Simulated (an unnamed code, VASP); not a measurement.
# Cross-check of ZnH90C45S9N2O33F4 between VASP and the unnamed code

Wanted: the spread between two codes on one cell, functional and k mesh. The cell is taken from a series of runs on this material, whose earlier steps may have relaxed, scaled, displaced or heated it; both programs get it as it stands.

Main program and level: unnamed code; plane waves, with VASP 6.6.1 beside it; PBE with D3(BJ).

### Step 1. Starting point

The cell holds 184 atoms: 45 C, 33 O, 90 H, 9 S, 2 N, 4 F and 1 Zn. Its edges and angles: a = 13.278 Å, b = 13.278 Å, c = 13.278 Å, α = 90.0°, β = 90.0°, γ = 90.0°.

### Step 2. VASP: single point, PBE with D3(BJ)

With cell and atoms fixed, the geometry can't cause a difference; cores, projectors, grids and the points listed under the comparison can.

Lines of VASP's logs that name or quote its potential files are left out.

INCAR reads:

```
SYSTEM = ZnH90C45S9N2O33F4
PREC = Accurate
ENCUT = 600
EDIFF = 1E-06
NELM = 120
ISMEAR = 0
SIGMA = 0.01
LREAL = Auto
ALGO = Normal
GGA = PE
IVDW = 12
NBANDS = 414
LORBIT = 11
LWAVE = .FALSE.
LCHARG = .FALSE.
ISIF = 2
LASPH = .TRUE.
GGA_COMPAT = .FALSE.
EFERMI = MIDGAP
```

POSCAR reads:

```
ZnH90C45S9N2O33F4
1.0
   13.2782800000      0.0000000000      0.0000000000
    0.0000000000     13.2782800000      0.0000000000
    0.0000000000      0.0000000000     13.2782800000
C O H S N F Zn
45 33 90 9 2 4 1
Direct
    0.9424600000      0.7505300000      0.7418300000
    0.9587800000      0.8597400000      0.7632100000
    0.7880100000      0.9088900000      0.7732400000
    0.6251100000      0.9775100000      0.7619300000
    0.6226100000      0.0749200000      0.8184100000
    0.6069800000      0.3973100000      0.9840400000
    0.5057000000      0.3594800000      0.9927200000
    0.4132700000      0.2419300000      0.0683400000
    0.3316800000      0.1432000000      0.1874100000
    0.3407200000      0.1088200000      0.2980700000
    0.5004800000      0.7698000000      0.1087400000
    0.4530000000      0.8350500000      0.1914700000
    0.5605300000      0.8161000000      0.3284400000
    0.6942800000      0.7584800000      0.4205800000
    0.7072900000      0.8470600000      0.4958300000
    0.5763600000      0.5789800000      0.6360400000
    0.4736700000      0.6169300000      0.6444500000
    0.3751900000      0.7529600000      0.5937700000
    0.2852400000      0.8930400000      0.5442600000
    0.3152000000      0.0025100000      0.5512800000
    0.5622000000      0.2557100000      0.3465900000
    0.6621400000      0.3064400000      0.3223700000
    0.7627000000      0.2123300000      0.4338800000
    0.8721400000      0.1188600000      0.5370100000
    0.9617000000      0.1806600000      0.5541400000
    0.1021700000      0.2618800000      0.3166800000
    0.1112100000      0.3603200000      0.3757400000
    0.0223200000      0.4299600000      0.3368700000
    0.0172200000      0.4195600000      0.2268100000
    0.1087700000      0.6220600000      0.9940100000
[... 148 atom lines left out ...]
    0.1855800000      0.9874600000      0.8814200000
    0.2192900000      0.7585800000      0.3173700000
    0.3239300000      0.4615700000      0.4323800000
    0.2698200000      0.0733800000      0.7529900000
    0.0412400000      0.0528800000      0.9636500000
    0.2058400000      0.3072600000      0.9728100000
```

KPOINTS reads:

```
Automatic mesh
0
Gamma
1 1 1
0 0 0
```

Potentials, in the order of the species: C, O, H, S, N, F and Zn (PBE family, release 64).

The run is started by

```bash
$ export OMP_NUM_THREADS=3
$ mpirun -np 1 vasp_gam
```

Numbers of over 12 decimals in the logs are rounded to 6 here.

Log:

```text
[banner, memory and clock lines left out]
running    1 mpi-ranks, on    1 nodes
[...]
Offloading initialized ...    1 GPUs detected
[...]
LDA part: xc-table for (Slater+PW92), standard interpolation
 POSCAR, INCAR and KPOINTS ok, starting setup
[...]
entering main loop
       N       E                     dE             d eps       ncg     rms          rms(c)
DAV:   1     0.533023978813E+04    0.53302E+04   -0.32036E+05   828   0.143E+03
DAV:   2    -0.459647527799E+03   -0.57899E+04   -0.54859E+04  1044   0.329E+02
DAV:   3    -0.111434822488E+04   -0.65470E+03   -0.64870E+03  1010   0.121E+02
DAV:   4    -0.113331305680E+04   -0.18965E+02   -0.18853E+02  1056   0.238E+01
[...]
DAV:  20    -0.102048379495E+04    0.33671E-05   -0.28110E-06   864   0.534E-03    0.655E-03
DAV:  21    -0.102048379306E+04    0.18935E-05   -0.10299E-06   704   0.392E-03    0.336E-03
DAV:  22    -0.102048379230E+04    0.75836E-06   -0.11887E-06   688   0.412E-03
   1 F= -.10302471E+04 E0= -.10302471E+04  d E =0.000000E+00
```

Parts of OUTCAR (step 2):

```text
  FREE ENERGIE OF THE ION-ELECTRON SYSTEM (eV)
  ---------------------------------------------------
  free  energy   TOTEN  =     -1030.2470899509 eV

  energy  without entropy=    -1030.2470899509  energy(sigma->0) =    -1030.24708995
```

The run ends at a pressure of 2.33 GPa, with forces up to 6.3 eV/Å.

### Step 3. The unnamed code: single point, PBE with D3(BJ)

The unnamed code runs on its default PAW (the set named soft_2) files.

The same cell, functional and mesh now go to the unnamed code, which takes its cutoff from its data sets.

input.yaml reads:

```yaml
crystal:
  lattice:
    - [13.27828, 0.0, 0.0]
    - [0.0, 13.27828, 0.0]
    - [0.0, 0.0, 13.27828]
  atoms:
    - { symbol: C, position: [0.94246, 0.75053, 0.74183] }
    - { symbol: C, position: [0.95878, 0.85974, 0.76321] }
    - { symbol: O, position: [0.87621, 0.9073, 0.72266] }
    - { symbol: C, position: [0.78801, 0.90889, 0.77324] }
    - { symbol: O, position: [0.76973, 0.87662, 0.8561] }
    - { symbol: O, position: [0.7226, 0.96021, 0.71682] }
    - { symbol: C, position: [0.62511, 0.97751, 0.76193] }
    - { symbol: C, position: [0.62261, 0.07492, 0.81841] }
    - { symbol: H, position: [0.88286, 0.71303, 0.78134] }
    - { symbol: H, position: [0.01856, 0.71395, 0.74439] }
    - { symbol: H, position: [0.92406, 0.74573, 0.66523] }
    - { symbol: H, position: [0.03242, 0.89219, 0.74091] }
    - { symbol: H, position: [0.95344, 0.86726, 0.84479] }
    - { symbol: H, position: [0.56781, 0.98406, 0.7042] }
    - { symbol: H, position: [0.60046, 0.91305, 0.81345] }
    - { symbol: H, position: [0.55647, 0.08084, 0.86452] }
    - { symbol: H, position: [0.6224, 0.13537, 0.76858] }
    - { symbol: H, position: [0.69012, 0.08826, 0.86896] }
    - { symbol: C, position: [0.60698, 0.39731, 0.98404] }
    - { symbol: C, position: [0.5057, 0.35948, 0.99272] }
    - { symbol: O, position: [0.50931, 0.26739, 0.03915] }
    - { symbol: C, position: [0.41327, 0.24193, 0.06834] }
    - { symbol: O, position: [0.33295, 0.27737, 0.03545] }
    - { symbol: O, position: [0.42407, 0.17166, 0.14262] }
    - { symbol: C, position: [0.33168, 0.1432, 0.18741] }
    - { symbol: C, position: [0.34072, 0.10882, 0.29807] }
    - { symbol: H, position: [0.62943, 0.4309, 0.05879] }
    - { symbol: H, position: [0.61665, 0.45127, 0.93029] }
    - { symbol: H, position: [0.65781, 0.33365, 0.96906] }
    - { symbol: H, position: [0.47671, 0.35058, 0.91867] }
    - { symbol: H, position: [0.45045, 0.41657, 0.0241] }
    - { symbol: H, position: [0.26863, 0.19977, 0.18219] }
    - { symbol: H, position: [0.30306, 0.07615, 0.14213] }
    - { symbol: H, position: [0.39922, 0.05379, 0.31105] }
    - { symbol: H, position: [0.2697, 0.07873, 0.3363] }
    - { symbol: H, position: [0.36278, 0.17483, 0.33587] }
    - { symbol: C, position: [0.50048, 0.7698, 0.10874] }
    - { symbol: C, position: [0.453, 0.83505, 0.19147] }
    - { symbol: O, position: [0.47346, 0.7913, 0.29042] }
    - { symbol: C, position: [0.56053, 0.8161, 0.32844] }
    - { symbol: O, position: [0.61764, 0.87771, 0.29103] }
    - { symbol: O, position: [0.59142, 0.74142, 0.38726] }
    - { symbol: C, position: [0.69428, 0.75848, 0.42058] }
    - { symbol: C, position: [0.70729, 0.84706, 0.49583] }
    - { symbol: H, position: [0.48284, 0.80237, 0.03339] }
    - { symbol: H, position: [0.47212, 0.6932, 0.1108] }
    - { symbol: H, position: [0.58279, 0.75962, 0.11124] }
    - { symbol: H, position: [0.37583, 0.8426, 0.18051] }
    - { symbol: H, position: [0.47154, 0.91055, 0.18097] }
    - { symbol: H, position: [0.71642, 0.69015, 0.45648] }
    - { symbol: H, position: [0.74565, 0.75488, 0.35863] }
    - { symbol: H, position: [0.69292, 0.91978, 0.46002] }
    - { symbol: H, position: [0.78641, 0.8508, 0.51963] }
    - { symbol: H, position: [0.65734, 0.82314, 0.55829] }
    - { symbol: C, position: [0.57636, 0.57898, 0.63604] }
    - { symbol: C, position: [0.47367, 0.61693, 0.64445] }
    - { symbol: O, position: [0.46677, 0.70934, 0.58675] }
    - { symbol: C, position: [0.37519, 0.75296, 0.59377] }
    - { symbol: O, position: [0.3088, 0.71792, 0.64629] }
    - { symbol: O, position: [0.3782, 0.83916, 0.53692] }
    - { symbol: C, position: [0.28524, 0.89304, 0.54426] }
    - { symbol: C, position: [0.3152, 0.00251, 0.55128] }
[... 10 lines left out ...]
    - { symbol: C, position: [0.5622, 0.25571, 0.34659] }
    - { symbol: C, position: [0.66214, 0.30644, 0.32237] }
    - { symbol: O, position: [0.74691, 0.23611, 0.33564] }
    - { symbol: C, position: [0.7627, 0.21233, 0.43388] }
    - { symbol: O, position: [0.7318, 0.26097, 0.50857] }
    - { symbol: O, position: [0.82578, 0.13117, 0.44001] }
    - { symbol: C, position: [0.87214, 0.11886, 0.53701] }
    - { symbol: C, position: [0.9617, 0.18066, 0.55414] }
[... 10 lines left out ...]
    - { symbol: O, position: [0.13893, 0.29376, 0.12215] }
    - { symbol: S, position: [0.05792, 0.29084, 0.19083] }
    - { symbol: O, position: [0.96573, 0.23516, 0.16426] }
    - { symbol: C, position: [0.10217, 0.26188, 0.31668] }
    - { symbol: C, position: [0.11121, 0.36032, 0.37574] }
    - { symbol: C, position: [0.02232, 0.42996, 0.33687] }
    - { symbol: C, position: [0.01722, 0.41956, 0.22681] }
[... 8 lines left out ...]
    - { symbol: O, position: [0.20936, 0.4499, 0.97979] }
    - { symbol: S, position: [0.18485, 0.53998, 0.92386] }
    - { symbol: O, position: [0.1507, 0.51962, 0.82007] }
    - { symbol: C, position: [0.10877, 0.62206, 0.99401] }
[... 11 lines left out ...]
    - { symbol: O, position: [0.93254, 0.44724, 0.95084] }
    - { symbol: S, position: [0.97804, 0.36148, 0.89999] }
    - { symbol: O, position: [0.07817, 0.3215, 0.91487] }
[... 12 lines left out ...]
    - { symbol: O, position: [0.05083, 0.01256, 0.35592] }
    - { symbol: S, position: [0.03293, 0.99703, 0.2527] }
    - { symbol: O, position: [0.09762, 0.04425, 0.17656] }
    - { symbol: C, position: [0.02992, 0.86763, 0.22061] }
    - { symbol: C, position: [0.93233, 0.85314, 0.15526] }
    - { symbol: C, position: [0.8596, 0.92018, 0.20931] }
    - { symbol: C, position: [0.90358, 0.0161, 0.22316] }
[... 8 lines left out ...]
    - { symbol: O, position: [0.38371, 0.44289, 0.78551] }
    - { symbol: S, position: [0.33476, 0.3488, 0.76724] }
    - { symbol: O, position: [0.27387, 0.30949, 0.84804] }
    - { symbol: C, position: [0.26597, 0.37067, 0.65171] }
    - { symbol: C, position: [0.30313, 0.29284, 0.5809] }
    - { symbol: C, position: [0.41159, 0.27885, 0.60718] }
    - { symbol: C, position: [0.41726, 0.25843, 0.72056] }
    - { symbol: H, position: [0.18691, 0.35855, 0.66501] }
    - { symbol: H, position: [0.27731, 0.45016, 0.62377] }
    - { symbol: H, position: [0.28862, 0.3165, 0.50553] }
    - { symbol: H, position: [0.27271, 0.21919, 0.59713] }
    - { symbol: H, position: [0.43869, 0.21511, 0.56158] }
    - { symbol: H, position: [0.45488, 0.34897, 0.60245] }
    - { symbol: H, position: [0.49525, 0.26718, 0.74667] }
    - { symbol: H, position: [0.37933, 0.18082, 0.72659] }
    - { symbol: "N", position: [0.35444, 0.63344, 0.3707] }
    - { symbol: S, position: [0.2405, 0.64458, 0.33603] }
    - { symbol: O, position: [0.16795, 0.61975, 0.41342] }
    - { symbol: O, position: [0.21214, 0.60571, 0.23674] }
    - { symbol: F, position: [0.21929, 0.75858, 0.31737] }
    - { symbol: S, position: [0.39276, 0.52335, 0.35528] }
    - { symbol: O, position: [0.37695, 0.46967, 0.26047] }
    - { symbol: O, position: [0.49048, 0.51711, 0.40039] }
    - { symbol: F, position: [0.32393, 0.46157, 0.43238] }
    - { symbol: "N", position: [0.18558, 0.98746, 0.88142] }
    - { symbol: S, position: [0.29707, 0.01493, 0.85561] }
    - { symbol: O, position: [0.35772, 0.92408, 0.82498] }
    - { symbol: O, position: [0.35419, 0.0935, 0.90648] }
    - { symbol: F, position: [0.26982, 0.07338, 0.75299] }
    - { symbol: S, position: [0.13316, 0.08747, 0.89704] }
    - { symbol: O, position: [0.17849, 0.1638, 0.96545] }
    - { symbol: O, position: [0.08421, 0.12246, 0.80597] }
    - { symbol: F, position: [0.04124, 0.05288, 0.96365] }
    - { symbol: Zn, position: [0.20584, 0.30726, 0.97281] }
kpoints:
  mp_grid: { grid: [1, 1, 1] }
hamiltonian:
  xc: pbe
  dispersion: d3bj
scf:
  occupations: { method: fixed }
output:
  forces: true
  stress: true
  populations: true
  dos:
    method: { smearing: { sigma: 0.08 } }
    de: 0.1
    projected: { site_lists: { C: [C], F: [F], H: [H], "N": ["N"], O: [O] } }
  eigenvalues: true
  write_density: true
  write_potential: true
  volumetric_format: npy
```

The run is started by

```bash
$ dft run input.yaml --threads 8 --pin off --max-ram 15872MiB --backend cpu --events-out ev --progress --plain --runs-dir out
```

Log:

```text
Engine: dft, aarch64-unknown-linux-gnu
Pseudopotentials: kind: paw
Pseudopotential: C, paw, valence charge 4, recommended cutoff 420 eV (normal), C.paw
Pseudopotential: O, paw, valence charge 6, recommended cutoff 420 eV (normal), O.paw
Pseudopotential: H, paw, valence charge 1, recommended cutoff 420 eV (normal), H.paw
Pseudopotential: S, paw, valence charge 6, recommended cutoff 420 eV (normal), S.paw
Pseudopotential: N, paw, valence charge 5, recommended cutoff 420 eV (normal), N.paw
Pseudopotential: F, paw, valence charge 7, recommended cutoff 420 eV (normal), F.paw
Pseudopotential: Zn, paw, valence charge 12, recommended cutoff 420 eV (normal), Zn.paw
Functional definition: PBE
  parameter kappa = 0.804
  parameter beta = 0.066725
  exchange = pbe_x(kappa = kappa, mu = beta*pi^2/3)
  correlation = pbe_c(beta = beta)
Crystal: 184 atoms, lattice volume = 2341.130 Å³
Basis set: ecut = 420 eV, 45817 PW (Γ), exchange–correlation on 180×180×180 points (8 copies of the dense FFT grid, shifted against one another)
Bands: 470, of which v1, the nominal top of the filled ones, is band 286 counted from 1 (285 counted from 0)
Symmetry: 1 space group operations
Space group: P1 (ITA 1), of the structure as read, at distance tolerance 1.3e-4 Å
k-points: 1
Non-local potential: C, projectors of the file, l = 0: 2, l = 1: 2, l = 2: 1
Non-local potential: O, projectors of the file, l = 0: 2, l = 1: 2, l = 2: 1
Non-local potential: H, projectors of the file, l = 0: 2, l = 1: 1
Non-local potential: S, projectors of the file, l = 0: 2, l = 1: 2, l = 2: 2
Non-local potential: N, projectors of the file, l = 0: 2, l = 1: 2, l = 2: 1
Non-local potential: F, projectors of the file, l = 0: 2, l = 1: 2, l = 2: 1
Non-local potential: Zn, projectors of the file, l = 0: 2, l = 1: 2, l = 2: 3, l = 3: 1
PAW form: soft (Blöchl's): semilocal exchange-correlation on the pseudo side does not see the compensation charge
PAW one-centre angular grid: C, 110 points (default); XC on 64 Gauss nodes
PAW one-centre angular grid: O, 110 points (default); XC on 64 Gauss nodes
PAW one-centre angular grid: H, 110 points (default); XC on 64 Gauss nodes
PAW one-centre angular grid: S, 110 points (default); XC on 64 Gauss nodes
PAW one-centre angular grid: N, 110 points (default); XC on 64 Gauss nodes
PAW one-centre angular grid: F, 110 points (default); XC on 64 Gauss nodes
PAW one-centre angular grid: Zn, 590 points (default); XC on 64 Gauss nodes
Initial density: superposition of atomic densities (neutral atoms: chi_scale 0, normalization atom), corrected by the library's trained network
Initial wavefunctions: pseudopotential atomic-orbital guess
Functional: x = pbe(κ = 0.804, μ = 0.219515), c = pbe(β = 0.066725)
SCF iter   1: F=—  HF=-46877.061030 eV  |F-HF|=—  |Δ(HF+E_count)|=         —  Δρ=5.35e-3  dr2=1.03e0  ethr=1.77e-3  ⟨swp⟩=4.0  Hψ=1778  notcnv=0  defer=181
preconditioner: auto → Resta (q_TF=auto, 2.157 Å⁻¹)  ε∞=2.4  [insulator: Δε(μ)=4.306 eV  Ē_g=15.339 eV  n_scr=388 (ndim 8)  ℏωp=17.9 eV  f_vac=0.344  ε∞_Penn≈2.4]
SCF iter   2: F=—  HF=-46876.774949 eV  |F-HF|=—  |Δ(HF+E_count)|=   2.86e-1  Δρ=2.83e-3  dr2=2.31e-1  ethr=1.80e-4  ⟨swp⟩=2.0  Hψ=802  notcnv=0  defer=181
SCF iter   3: F=—  HF=-46876.754143 eV  |F-HF|=—  |Δ(HF+E_count)|=   2.08e-2  Δρ=1.48e-3  dr2=7.78e-2  ethr=4.04e-5  ⟨swp⟩=3.0  Hψ=568  notcnv=0  defer=182
SCF iter   4: F=—  HF=-46876.740025 eV  |F-HF|=—  |Δ(HF+E_count)|=   1.41e-2  Δρ=5.51e-4  dr2=1.08e-2  ethr=1.36e-5  ⟨swp⟩=3.0  Hψ=798  notcnv=0  defer=182
SCF iter   5: F=—  HF=-46876.738214 eV  |F-HF|=—  |Δ(HF+E_count)|=   1.81e-3  Δρ=3.53e-4  dr2=2.98e-3  ethr=1.88e-6  ⟨swp⟩=2.0  Hψ=571  notcnv=0  defer=182
SCF iter   6: F=—  HF=-46876.737625 eV  |F-HF|=—  |Δ(HF+E_count)|=   5.89e-4  Δρ=1.27e-4  dr2=3.86e-4  ethr=5.22e-7  ⟨swp⟩=2.0  Hψ=576  notcnv=0  defer=182
SCF iter   7: F=—  HF=-46876.737594 eV  |F-HF|=—  |Δ(HF+E_count)|=   3.05e-5  Δρ=4.14e-5  dr2=4.59e-5  ethr=6.76e-8  ⟨swp⟩=2.0  Hψ=565  notcnv=0  defer=182
SCF iter   8: F=—  HF=-46876.737653 eV  |F-HF|=—  |Δ(HF+E_count)|=   5.91e-5  Δρ=2.51e-5  dr2=1.42e-5  ethr=8.02e-9  ⟨swp⟩=2.0  Hψ=748  notcnv=0  defer=182
SCF iter   9: F=—  HF=-46876.737653 eV  |F-HF|=—  |Δ(HF+E_count)|=   7.03e-7  Δρ=7.11e-6  dr2=1.46e-6  ethr=2.48e-9  ⟨swp⟩=2.0  Hψ=567  notcnv=0  defer=182
SCF iter  10: F=—  HF=-46876.737653 eV  |F-HF|=—  |Δ(HF+E_count)|=   5.35e-7  Δρ=3.55e-6  dr2=3.51e-7  ethr=2.55e-10  ⟨swp⟩=2.0  Hψ=572  notcnv=0  defer=182
SCF iter  11: F=-46876.737653 eV  HF=-46876.737653 eV  |F-HF|=2.60e-8  |Δ(HF+E_count)|=   1.07e-7  Δρ=1.40e-6  dr2=5.91e-8  ethr=1.75e-11  ⟨swp⟩=22.0  Hψ=4768  notcnv=0
SCF 1 converged in 11 iterations: F = -46876.737653 eV  dr2 = 5.91e-8
  greatest PAW one-centre occupation: 0.992 electrons in one spin orbital (limit 2), on the Zn atom at site 183 (counted from 0), in its partial waves of l = 2
[...]
--- Löwdin populations: 184 sites ---
  site symbol       q [e]
     0      C      4.4936
     1      C      4.0473
     2      O      6.2687
     3      C      3.2969
     4      O      6.4347
     5      O      6.2705
     6      C      4.0482
     7      C      4.4732
     8      H      0.7894
     9      H      0.8034
    10      H      0.7813
    11      H      0.7882
    12      H      0.8158
    13      H      0.7832
    14      H      0.8051
    15      H      0.7765
    16      H      0.8092
    17      H      0.8224
    18      C      4.4634
    19      C      4.0405
    20      O      6.2377
    21      C      3.2630
    22      O      6.4881
    23      O      6.2270
[...]
176      O      6.6980
   177      O      6.6990
   178      F      7.4204
   179      S      3.5850
   180      O      6.7675
   181      O      6.7254
   182      F      7.3880
   183     Zn     10.4142
  spilling = 0.016531 (of n_electrons = 572.000000)
```

The job ended after 23 s (8 threads of Arm Neoverse V2, shared host; peak memory 3.4 GiB).

### Step 4. Side by side

Known differences besides the potentials themselves: fixed occupations in the unnamed code, narrow Gaussian smearing in VASP; the cutoff is 420 eV in the unnamed code and 600 eV in VASP (PREC = Accurate, projectors in real space). Total energies have different zeros and are not compared.

Compared:

```
              quantity  unnamed  VASP  difference
        pressure (GPa)    2.53   2.33       +0.20
gap on the k mesh (eV)   4.227  4.238      -0.011
```

Forces on 10 of the 184 atoms, those with the largest forces and the largest differences (eV/Å; atoms numbered as in POSCAR):

```
atom         unnamed x, y, z            VASP x, y, z
  C6    2.143, -0.826, 3.353    2.162, -0.804, 3.336
  C9   -3.104, -2.694, 0.056   -3.196, -2.745, 0.129
 C40  -3.398, -2.302, -0.932  -3.416, -2.325, -0.921
 C41     0.550, 3.689, 1.477     0.586, 3.717, 1.487
 O47    0.460, -0.683, 0.719    0.361, -0.859, 1.172
 O61    2.754, 0.061, -2.055    2.346, 0.037, -1.719
 O67     0.909, 0.603, 3.583     0.832, 0.534, 3.094
S169    -3.908, 0.881, 2.665    -3.634, 0.823, 2.314
S176   5.532, -2.560, -1.865   5.505, -2.540, -1.652
S177    -4.091, 4.429, 1.082    -3.909, 4.448, 0.929
```

The forces differ by 89 meV/Å r.m.s., which is 7.9 % of the r.m.s. force of 1.134 eV/Å (both taken over all components). A gap on the mesh is an upper bound, since the band edges may lie between its points.

### Step 5. Outcome

```
r.m.s. force difference (single point, PBE with D3(BJ)) : 7.9 % of the r.m.s. force
```

In words: The r.m.s. force difference is 7.9 % of the r.m.s. force (single point, PBE with D3(BJ)), beyond the 3 % picked in this series as the mark of a large difference. What causes the difference of the single point, PBE with D3(BJ) pair stays open here. How closely two codes agree says nothing of how well the functional describes the real material.

[Lines on the potential files, build, host, timing and source positions are cut from VASP's logs without a mark.]

[Logs are printed without paths, hosts, clocks, repeated set-up lines and the standing remarks that a program may print on its own settings, such as how far it seeks lower states.]

[Hosts, paths, dates, database ids (printed as entryN), source tags and the programs' standing remarks are cut or masked in the printed files.]

[VASP runs that did not converge can be left out without a line of their own.]
